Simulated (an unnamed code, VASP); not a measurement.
# Zr (zigzag Zr chain): VASP beside the unnamed code, part 2 of 2

Wanted: the spread between two codes on one cell, functional and k mesh. Of the first pair: The structure shown is the start of the unnamed-code relaxation below; VASP solves that cell, so the two are compared at the walk's first step.

VASP 6.6.1 and the unnamed code.

So far. Step 4 (Side by side): The forces differ by 2.8 meV/Å r.m.s., which is 0.3 % of the r.m.s. force of 0.948 eV/Å (both taken over all components).

## Step 6: VASP: single point, PBEsol, start cell, pair 2

Level of this step: PBEsol, zero-moment start; plane waves and PAW (Zr_sv) (VASP).

The same cell, functional, mesh and smearing now go to VASP, with its own data sets.

INCAR reads:

```
SYSTEM = Zr
PREC = Accurate
ENCUT = 400
EDIFF = 1E-06
NELM = 200
ISMEAR = -1
SIGMA = 0.05
LREAL = .FALSE.
ALGO = Normal
GGA = PS
NBANDS = 19
ISPIN = 2
MAGMOM = -0 -0
LASPH = .TRUE.
LMAXMIX = 4
LORBIT = 11
LWAVE = .FALSE.
LCHARG = .FALSE.
ISIF = 2
GGA_COMPAT = .FALSE.
KPAR = 2
```

POSCAR reads:

```
Zr
1.0
    9.0000000000      0.0000000000      0.0000000000
    0.0000000000      7.5000000000      0.0000000000
    0.0000000000      0.0000000000      5.8716010000
Zr
2
Direct
    0.4132782222      0.5000000000      0.0000000000
    0.5867217778      0.5000000000      0.5000000852
```

KPOINTS reads:

```
Automatic mesh
0
Gamma
1 1 14
0 0 0
```

The projector-augmented-wave data sets are Zr_sv (PBE family, release 64).

The run is started by

```console
> mpirun -np 2 vasp_std
```

Numbers of over 12 decimals in the logs are rounded to 6 here.

The log of the run:

```text
[banner, memory and clock lines left out]
running    2 mpi-ranks, on    1 nodes
[...]
|                                                                             |
|               ----> ADVICE to this user running VASP <----                  |
|                                                                             |
|     You enforced a specific xc type in the INCAR file but a different       |
|     [... a line on the potential file left out ...]
|     I HOPE YOU KNOW WHAT YOU ARE DOING!                                     |
|                                                                             |

 LDA part: xc-table for (Slater+PW92), standard interpolation
 POSCAR, INCAR and KPOINTS ok, starting setup
[...]
entering main loop
       N       E                     dE             d eps       ncg     rms          rms(c)
DAV:   1     0.128833233723E+03    0.12883E+03   -0.10193E+04   864   0.750E+02
DAV:   2     0.796609430707E+01   -0.12087E+03   -0.11973E+03   847   0.199E+02
DAV:   3    -0.860222597716E+01   -0.16568E+02   -0.16309E+02  1168   0.458E+01
DAV:   4    -0.910804233270E+01   -0.50582E+00   -0.49082E+00   864   0.842E+00
[...]
DAV:  21    -0.781462887418E+01   -0.77422E-05   -0.65132E-06   629   0.115E-02    0.177E-03
DAV:  22    -0.781463140020E+01   -0.25260E-05   -0.53558E-06   546   0.116E-02    0.112E-03
DAV:  23    -0.781463180776E+01   -0.40755E-06   -0.16216E-06   587   0.584E-03
   1 F= -.78146318E+01 E0= -.77465609E+01  d E =-.136142E+00  mag=     0.0002
```

Hardware: 2 MPI ranks of Intel Xeon 6975P-C (Granite Rapids), shared host.

Parts of OUTCAR (step 6):

```text
  Total       -3.1959807     -0.8137891    -10.6957601      0.0000000      0.0000000      0.0000000
  in kB      -12.9197593     -3.2897445    -43.2376344      0.0000000      0.0000000      0.0000000
  external PRESSURE =     -19.8157127 kB  Pullay stress =       0.0000000 kB

 POSITION                                       TOTAL-FORCE (eV/Angst)
 -----------------------------------------------------------------------------------
      3.71950      3.75000      0.00000         1.753618      0.000000      0.000000
      5.28050      3.75000      2.93580        -1.753618      0.000000      0.000000
 -----------------------------------------------------------------------------------
    total drift:                                0.000615     -0.000000     -0.000953

  FREE ENERGIE OF THE ION-ELECTRON SYSTEM (eV)
  ---------------------------------------------------
  free  energy   TOTEN  =        -7.8146318078 eV

  energy  without entropy=       -7.6784899992  energy(sigma->0) =       -7.74656090

 magnetization (x)
# of ion       s       p       d       tot
------------------------------------------
    1       -0.000   0.000   0.000   0.000
    2       -0.000   0.000   0.000   0.000
--------------------------------------------------
tot         -0.000   0.000   0.000   0.000

[... 1 part as in an earlier step ...]

[... 2 further parts left out ...]
[key lines of the parts left out:]
E-fermi :  -1.7103
```

## Step 7: Differences

What differs besides the data sets and the points named for the pairs above, as far as they apply: the unnamed code makes its cores anew for this functional, VASP keeps those of its PBE data sets. Total energies have different zeros and are not compared.

Forces (eV/Å; atoms numbered as in POSCAR):

```
atom       unnamed x, y, z          VASP x, y, z
 Zr1   0.974, 0.000, 0.000   1.754, 0.000, 0.000
 Zr2  -0.974, 0.000, 0.000  -1.754, 0.000, 0.000
```

The forces differ by 450 meV/Å r.m.s., which is 44.5 % of the r.m.s. force of 1.012 eV/Å (both taken over all components). At the cell compared the moments add up to 5.82 μB in the unnamed code and 0.00 μB in VASP, so unlike magnetic states are compared.

## Step 8: unnamed code: relaxation, PBEsol

This run makes the geometry at which the two programs are then compared. The cell compared in this pair holds 257.83 Å³, against 396.33 Å³ for the pair before.

The structure compared here is the end of the unnamed-code relaxation.

This is the run of step 5 again, met here at its other cell.

## Step 9: VASP: single point, PBEsol, cell relaxed in part, pair 3

The same cell, functional, mesh and smearing now go to VASP, with its own data sets.

Changes to INCAR since step 6:

```diff
@@ -2,3 +2,3 @@
 PREC = Accurate
-ENCUT = 400
+ENCUT = 500
 EDIFF = 1E-06
```

POSCAR reads:

```
Zr
1.0
    9.0000000000      0.0000000000      0.0000000000
    0.0000000000      7.5000000000      0.0000000000
    0.0000000000      0.0000000000      3.8196521341
Zr
2
Direct
    0.4290891752      0.5000000000      0.0000000000
    0.5709108248      0.5000000000      0.5000000000
```

KPOINTS is that of step 6.

The run is started by

```console
> mpirun -np 2 vasp_std
```

The log of the run:

```text
[banner, memory and clock lines left out]
running    2 mpi-ranks, on    1 nodes
[...]
[... a notice as in an earlier step ...]

 LDA part: xc-table for (Slater+PW92), standard interpolation
 POSCAR, INCAR and KPOINTS ok, starting setup
[...]
entering main loop
       N       E                     dE             d eps       ncg     rms          rms(c)
DAV:   1     0.157755827304E+03    0.15776E+03   -0.11760E+04   840   0.938E+02
DAV:   2     0.511975617097E+01   -0.15264E+03   -0.15017E+03   837   0.248E+02
DAV:   3    -0.123115025666E+02   -0.17431E+02   -0.17080E+02  1148   0.560E+01
DAV:   4    -0.129099693504E+02   -0.59847E+00   -0.58408E+00   836   0.942E+00
[...]
DAV:  17    -0.110902598660E+02   -0.13514E-04   -0.12529E-05   610   0.113E-02    0.219E-03
DAV:  18    -0.110902651393E+02   -0.52733E-05   -0.86384E-06   627   0.917E-03    0.128E-03
DAV:  19    -0.110902655275E+02   -0.38822E-06   -0.86896E-07   636   0.276E-03
   1 F= -.11090266E+02 E0= -.11081459E+02  d E =-.176127E-01  mag=     0.0000
```

Parts of OUTCAR (step 9):

```text
  Total       -0.1943015     -0.6581972      0.2983163      0.0000000      0.0000000      0.0000000
  in kB       -1.2074224     -4.0901481      1.8537875      0.0000000      0.0000000      0.0000000
  external PRESSURE =      -1.1479277 kB  Pullay stress =       0.0000000 kB

 POSITION                                       TOTAL-FORCE (eV/Angst)
 -----------------------------------------------------------------------------------
      3.86180      3.75000      0.00000        -0.123764      0.000000      0.000000
      5.13820      3.75000      1.90983         0.123764      0.000000      0.000000
 -----------------------------------------------------------------------------------
    total drift:                               -0.000000      0.000000      0.000000

  FREE ENERGIE OF THE ION-ELECTRON SYSTEM (eV)
  ---------------------------------------------------
  free  energy   TOTEN  =       -11.0902655275 eV

  energy  without entropy=      -11.0726527887  energy(sigma->0) =      -11.08145916

 magnetization (x)
# of ion       s       p       d       tot
------------------------------------------
    1       -0.000  -0.000  -0.000  -0.000
    2       -0.000  -0.000  -0.000  -0.000
--------------------------------------------------
tot         -0.000  -0.000  -0.000  -0.000

[... 1 part as in an earlier step ...]

[... 2 further parts left out ...]
[key lines of the parts left out:]
E-fermi :  -1.0940
```

## Step 10: Side by side

What differs besides the data sets and the points named for the pairs above, as far as they apply: the cutoff is 420 eV in the unnamed code and 500 eV in VASP; the unnamed code's pressure holds a Pulay correction, VASP's none. Total energies have different zeros and are not compared.

Compared:

```
      quantity  unnamed  VASP  difference
pressure (GPa)   -0.21  -0.11       -0.09
```

Forces (eV/Å; atoms numbered as in POSCAR):

```
atom       unnamed x, y, z          VASP x, y, z
 Zr1   0.001, 0.000, 0.000  -0.124, 0.000, 0.000
 Zr2  -0.001, 0.000, 0.000   0.124, 0.000, 0.000
```

The forces differ by 72 meV/Å r.m.s., where the r.m.s. force is 0.001 eV/Å in the unnamed code and 0.071 eV/Å in VASP: the atoms lie near their places of rest in the unnamed code, so a percentage would say little (all taken over all components).

## Step 11: Summary of results

| Property | Result |
| --- | --- |
| r.m.s. force difference (single point, PBE, start cell) | 0.30 % of the r.m.s. force |
| r.m.s. force difference (single point, PBEsol, start cell, pair 2) | 44 % of the r.m.s. force |
| r.m.s. force difference (single point, PBEsol, cell relaxed in part, pair 3) | 72 meV/Å |

In words: The r.m.s. force difference is 44 % of the r.m.s. force (single point, PBEsol, start cell, pair 2), beyond the 3 % picked in this series as the mark of a large difference. The single point, PBEsol, start cell, pair 2 pair compares unlike magnetic states, so its differences don't measure the programs. What causes the difference of the single point, PBEsol, start cell, pair 2 pair stays open here. What causes the difference of the single point, PBEsol, cell relaxed in part, pair 3 pair stays open here. 5 further pairs of this series are not shown here. How closely two codes agree says nothing of how well the functional describes the real material.

[Lines on the potential files, build, host, timing and source positions are cut from VASP's logs without a mark.]

[Logs are printed without paths, hosts, clocks, repeated set-up lines and the standing remarks that a program may print on its own settings, such as how far it seeks lower states.]

[Hosts, paths, dates, database ids (printed as entryN), source tags and the programs' standing remarks are cut or masked in the printed files.]

[VASP runs that did not converge can be left out without a line of their own.]
